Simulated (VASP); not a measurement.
All values below come from optB88-vdW, VASP's PBE PAW potentials (set 64) (plane waves; VASP).

VASP ran on this input.

**INCAR**
```
# general
SYSTEM   = Mg3Sb2
PREC     = Accurate
ENCUT    = 520   # plane-wave cut-off (eV)
LREAL    = F
LASPH    = T   # aspherical one-centre terms

# electronic loop
EDIFF    = 1E-7
NELM     = 100   # most electronic steps
ALGO     = Normal
LMAXMIX  = 4

# smearing
ISMEAR   = 0
SIGMA    = 0.05

# functional
GGA      = BO
LUSE_VDW = T
AGGAC    = 0.0
PARAM1   = 0.1833333333
PARAM2   = 0.22

# ions
IBRION   = 2   # conjugate gradients
NSW      = 30
ISIF     = 4
EDIFFG   = -0.01

# output
LWAVE    = F
LCHARG   = F
```

POSCAR:
```
Mg3Sb2
1.0
  2.3361755015  -4.0463748282   0.0000000000
  2.3361755015   4.0463748282   0.0000000000
  0.0000000000   0.0000000000   7.4142765054
Mg Sb
3 2
Cart
  0.0000000000   0.0000000000   0.0000000000
  2.3361755015   1.3487943070   4.6896432621
  2.3361755015  -1.3487943070   2.7246332433
  2.3361755015   1.3487943070   1.6837210066
  2.3361755015  -1.3487943070   5.7305554988
```

**KPOINTS**
```
Automatic
0
Gamma
 6 6 3
0 0 0
```

POTCAR, in this order: Mg Sb (PBE.64 set). Program: vasp_std.

The run wrote:

File OUTCAR:
```
 ion  position               nearest neighbor table
   1  0.000  0.000  0.000-   4 3.18   5 3.18   5 3.18   4 3.18   5 3.18   4 3.18
   2  0.333  0.667  0.633-   5 2.89   5 2.89   5 2.89   4 3.01   3 3.34   3 3.34   3 3.34
   3  0.667  0.333  0.367-   4 2.89   4 2.89   4 2.89   5 3.01   2 3.34   2 3.34   2 3.34
   4  0.333  0.667  0.227-   3 2.89   3 2.89   3 2.89   2 3.01   1 3.18   1 3.18   1 3.18
   5  0.667  0.333  0.773-   2 2.89   2 2.89   2 2.89   3 3.01   1 3.18   1 3.18   1 3.18
  LATTYP: Found a hexagonal cell.
 ALAT       =     4.6723511452
 C/A-ratio  =     1.5868406023
 Subroutine PRICEL returns:
 Original cell was already a primitive cell.
 Subroutine GETGRP returns: Found 12 space group operations
The static configuration has the point symmetry D_3d.
The dynamic configuration has the point symmetry D_3d.
 Subroutine INISYM returns: Found 12 space group operations
 Subroutine IBZKPT returns following result:
 Found     17 irreducible k-points:

 Following reciprocal coordinates:
            Coordinates               Weight
  0.000000  0.000000  0.000000      1.000000
  0.166667 -0.000000  0.000000      6.000000
  0.333333  0.000000  0.000000      6.000000
  0.500000  0.000000  0.000000      3.000000
  0.166667  0.166667  0.000000      6.000000
  0.333333  0.166667  0.000000     12.000000
  0.333333  0.333333  0.000000      2.000000
  0.000000  0.000000  0.333333      2.000000
  0.166667 -0.000000  0.333333      6.000000
 -0.000000  0.166667  0.333333      6.000000
  0.333333  0.000000  0.333333      6.000000
  0.000000  0.333333  0.333333      6.000000
  0.500000  0.000000  0.333333      6.000000
  0.166667  0.166667  0.333333     12.000000
  0.333333  0.166667  0.333333     12.000000
 -0.166667  0.500000  0.333333     12.000000
  0.333333  0.333333  0.333333      4.000000
   k-points           NKPTS =     17   k-points in BZ     NKDIM =     17   number of bands    NBANDS=     12
   number of dos      NEDOS =    301   number of ions     NIONS =      5
   total plane-waves  NPLWV =  72576
...
```

**OSZICAR**
```
       N       E                     dE             d eps       ncg     rms          rms(c)
DAV:   1     0.567707118092E+02    0.56771E+02   -0.52451E+03   408   0.101E+03
DAV:   2    -0.255711132631E+01   -0.59328E+02   -0.54925E+02   516   0.135E+02
DAV:   3    -0.677691496783E+01   -0.42198E+01   -0.41071E+01   512   0.374E+01
DAV:   4    -0.686182107904E+01   -0.84906E-01   -0.84615E-01   496   0.585E+00
DAV:   5    -0.686320993301E+01   -0.13889E-02   -0.13887E-02   504   0.930E-01    0.411E+00
DAV:   6    -0.624359640526E+01    0.61961E+00   -0.10388E+00   456   0.473E+00    0.240E+00
DAV:   7    -0.615887470556E+01    0.84722E-01   -0.55759E-01   480   0.367E+00    0.108E+00
DAV:   8    -0.616590822792E+01   -0.70335E-02   -0.25393E-02   452   0.121E+00    0.550E-02
DAV:   9    -0.616586903556E+01    0.39192E-04   -0.76604E-04   496   0.203E-01    0.325E-02
DAV:  10    -0.616595510655E+01   -0.86071E-04   -0.14062E-04   452   0.932E-02    0.139E-02
DAV:  11    -0.616597004979E+01   -0.14943E-04   -0.24452E-05   452   0.371E-02    0.573E-03
DAV:  12    -0.616597059615E+01   -0.54636E-06   -0.47680E-06   504   0.128E-02    0.201E-03
DAV:  13    -0.616597052178E+01    0.74372E-07   -0.48253E-07   440   0.481E-03
   1 F= -.61659705E+01 E0= -.61659624E+01  d E =-.616597E+01
       N       E                     dE             d eps       ncg     rms          rms(c)
DAV:   1    -0.616760946306E+01   -0.16389E-02   -0.26699E-02   432   0.101E+00    0.448E-02
DAV:   2    -0.616761583131E+01   -0.63683E-05   -0.11131E-03   476   0.194E-01    0.257E-02
DAV:   3    -0.616756602347E+01    0.49808E-04   -0.10033E-04   500   0.569E-02    0.668E-03
DAV:   4    -0.616756430285E+01    0.17206E-05   -0.14165E-05   480   0.212E-02    0.238E-03
DAV:   5    -0.616756437630E+01   -0.73450E-07   -0.62279E-07   484   0.520E-03
   2 F= -.61675644E+01 E0= -.61675602E+01  d E =-.159385E-02
       N       E                     dE             d eps       ncg     rms          rms(c)
DAV:   1    -0.616968776480E+01   -0.21235E-02   -0.24024E-01   432   0.303E+00    0.136E-01
DAV:   2    -0.616971869998E+01   -0.30935E-04   -0.10071E-02   456   0.584E-01    0.771E-02
DAV:   3    -0.616926155388E+01    0.45715E-03   -0.90366E-04   488   0.171E-01    0.209E-02
DAV:   4    -0.616924272261E+01    0.18831E-04   -0.13208E-04   480   0.646E-02    0.698E-03
DAV:   5    -0.616924335434E+01   -0.63173E-06   -0.61163E-06   500   0.162E-02    0.440E-03
DAV:   6    -0.616924366105E+01   -0.30671E-06   -0.67907E-07   444   0.584E-03    0.119E-03
DAV:   7    -0.616924370052E+01   -0.39473E-07   -0.65153E-08   256   0.193E-03
   3 F= -.61692437E+01 E0= -.61692433E+01  d E =-.327318E-02
       N       E                     dE             d eps       ncg     rms          rms(c)
DAV:   1    -0.616930190929E+01   -0.58248E-04   -0.47955E-03   432   0.429E-01    0.190E-02
DAV:   2    -0.616930151742E+01    0.39187E-06   -0.20124E-04   460   0.827E-02    0.109E-02
DAV:   3    -0.616929192602E+01    0.95914E-05   -0.18786E-05   488   0.246E-02    0.283E-03
DAV:   4    -0.616929152699E+01    0.39903E-06   -0.25882E-06   488   0.910E-03    0.102E-03
DAV:   5    -0.616929152629E+01    0.70702E-09   -0.10388E-07   284   0.230E-03
   4 F= -.61692915E+01 E0= -.61692909E+01  d E =-.332100E-02
       N       E                     dE             d eps       ncg     rms          rms(c)
DAV:   1    -0.616950658734E+01   -0.21506E-03   -0.61325E-03   468   0.480E-01    0.291E-02
DAV:   2    -0.616947779125E+01    0.28796E-04   -0.32031E-04   456   0.111E-01    0.170E-02
DAV:   3    -0.616945552310E+01    0.22268E-04   -0.50155E-05   500   0.394E-02    0.477E-03
DAV:   4    -0.616945457193E+01    0.95117E-06   -0.73278E-06   444   0.161E-02    0.174E-03
DAV:   5    -0.616945455779E+01    0.14133E-07   -0.71057E-07   504   0.501E-03
   5 F= -.61694546E+01 E0= -.61694538E+01  d E =-.163032E-03
```

**OUTCAR**
```
------------------------ aborting loop because EDIFF is reached ----------------------------------------
  FORCE on cell =-STRESS in cart. coord.  units (eV):
  Direction    XX          YY          ZZ          XY          YZ          ZX
  --------------------------------------------------------------------------------------
  Total       -1.9125745     -1.9125746     -1.9505100     -0.0000000     -0.0000000      0.0000000
  in kB      -21.8604243    -21.8604258    -22.2940215     -0.0000000     -0.0000000      0.0000000
  external PRESSURE =     -22.0049572 kB  Pullay stress =       0.0000000 kB
  volume of cell :      140.17
      direct lattice vectors                 reciprocal lattice vectors
     2.330205893 -4.036035131  0.000000000     0.214573314 -0.123883956  0.000000000
     2.330205893  4.036035131 -0.000000000     0.214573314  0.123883956  0.000000000
    -0.000000000 -0.000000000  7.452313564     0.000000000  0.000000000  0.134186517
 POSITION                                       TOTAL-FORCE (eV/Angst)
 -----------------------------------------------------------------------------------
     -0.00000     -0.00000      7.45231        -0.000000      0.000000      0.000000
      2.33021      1.34535      4.71286        -0.000000      0.000000     -0.000592
      2.33021     -1.34535      2.73945        -0.000000      0.000000      0.000592
      2.33021      1.34535      1.71542         0.000000     -0.000000      0.006164
      2.33021     -1.34535      5.73690         0.000000      0.000000     -0.006164
 -----------------------------------------------------------------------------------
    total drift:                                0.000000      0.000000      0.000000
  FREE ENERGIE OF THE ION-ELECTRON SYSTEM (eV)
  ---------------------------------------------------
  free  energy   TOTEN  =        -6.1694545578 eV

  energy  without entropy=       -6.1694530544  energy(sigma->0) =       -6.16945381

 reached required accuracy - stopping structural energy minimisation
```
(Selected blocks of OUTCAR.)

### CONTCAR
```
Mg3Sb2
   1.00000000000000
     2.3302058934053411   -4.0360351305030626    0.0000000000000000
     2.3302058934053411    4.0360351305030626   -0.0000000000000000
    -0.0000000000000000   -0.0000000000000000    7.4523135642791392
  Mg              Sb
     3     2
Direct
     0.0000000000000000    0.0000000000000000    1.0000000000000000
     0.3333330000000032    0.6666669999999968    0.6324021100657992
     0.6666669999999968    0.3333330000000032    0.3675978899342008
     0.3333330000000032    0.6666669999999968    0.2301859247753917
     0.6666669999999968    0.3333330000000032    0.7698140752246083
```

**OUTCAR**
```
 val. band max:        3.7628156723   @ k =   0.0000   0.0000   0.0000

 cond. band min:       4.0280150367   @ k =   0.5000   0.0000   0.3333


 Fermi energy:         3.8845480612

 k-point     1 :       0.0000    0.0000    0.0000
  band No.  band energies     occupation
      1      -6.1260      2.00000
      2      -5.0840      2.00000
      3      -0.7535      2.00000
      4       2.8632      2.00000
      5       2.8632      2.00000
      6       3.4815      2.00000
      7       3.4815      2.00000
      8       3.7628      1.99942
      9       4.6259      0.00000
     10       5.0712      0.00000
     11       6.9632      0.00000
     12       6.9632      0.00000

 k-point     2 :       0.1667   -0.0000    0.0000
  band No.  band energies     occupation
      1      -5.9565      2.00000
      2      -4.9886      2.00000
      3      -0.5264      2.00000
      4       1.5511      2.00000
      5       2.2014      2.00000
      6       2.4607      2.00000
      7       3.4204      2.00000
      8       3.5433      2.00000
      9       5.4940      0.00000
     10       5.8206      0.00000
     11       6.7434      0.00000
     12       7.1514      0.00000

 k-point     3 :       0.3333    0.0000    0.0000
  band No.  band energies     occupation
      1      -5.5194      2.00000
      2      -4.8200      2.00000
      3      -0.0299      2.00000
      4       0.2232      2.00000
      5       0.8662      2.00000
      6       1.9551      2.00000
      7       2.6874      2.00000
      8       3.1434      2.00000
      9       4.6180      0.00000
     10       5.8940      0.00000
     11       6.3201      0.00000
     12       6.9258      0.00000

 k-point     4 :       0.5000    0.0000    0.0000
  band No.  band energies     occupation
      1      -5.1690      2.00000
      2      -4.8192      2.00000
      3      -0.5241      2.00000
      4       0.2827      2.00000
      5       0.8763      2.00000
      6       1.7623      2.00000
...
```

Unless said otherwise, spin-orbit coupling is left out, though it shifts the bands of the heavy elements here.

The compound is Mg3Sb2 in the a-la2o3 structure. This cell is one point of a volume scan, at 1.06 of the reference volume. Symmetry was kept, so distortions that lower it aren't found.
